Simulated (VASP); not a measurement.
A 63-atom supercell of SiC (zinc blende) holds Si vacancy in charge state +2. It is relaxed twice, with the total moment held at 0 and at 2 μB. Method: PBE GGA, VASP's PBE PAW potentials (set 64) (plane waves; VASP). Settings: PREC = Normal, LREAL = Auto, ISYM = 0, NELECT = 250.0, EDIFF = 1E-5, 400 eV cut-off, 1×1×1 Γ-centred mesh, Gaussian smearing of 0.050 eV, potentials Si C.

The cell is charged, with a uniform compensating background. The supercell is sampled at Γ alone, which is coarse: total energies, pressure and levels can be off, energies of defects by several tenths of an eV.

Which spin state lies lower, and by how much?

The state with 0 μB lies lower, by 0.65 eV.

The cell is a supercell with a defect, built from SiC (zinc blende).
